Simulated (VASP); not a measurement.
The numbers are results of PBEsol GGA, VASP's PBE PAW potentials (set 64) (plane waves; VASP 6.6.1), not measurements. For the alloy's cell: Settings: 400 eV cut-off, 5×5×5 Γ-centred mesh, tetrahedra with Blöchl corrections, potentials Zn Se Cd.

| end member | E (eV/atom) | V (Å³/atom) | gap (eV) |
|---|---|---|---|
| CdSe (zinc blende) | -3.0875 | 28.09 | 0.48 |
| ZnSe (zinc blende) | -3.3859 | 22.36 | 1.24 |

An ordered cell with a fraction 0.75 of the second end member relaxes to

```
CdZn3Se4
1.0
    5.74560     0.00000     0.00000
    0.00000     5.74560     0.00000
    0.00000     0.00000     5.74560
Zn Se Cd
3 4 1
Direct
  0.00000   0.00000   0.00000
  0.50000   0.50000   0.00000
  0.50000   0.00000   0.50000
  0.26142   0.23858   0.23858
  0.73858   0.76142   0.23858
  0.73858   0.23858   0.76142
  0.26142   0.76142   0.76142
  0.00000   0.50000   0.50000
```

Task: Work out from the cell above how far its volume deviates from the linear mean, and estimate the mixing energy and the gap.

Result: Its energy is -3.2993 eV/atom, so the mixing energy is 12 meV/atom. The volume of 23.71 Å³/atom lies -0.3 % from the linear mean. The gap is 0.98 eV against a linear mean of 1.05 eV, a bowing parameter of 0.4 eV for this ordering.
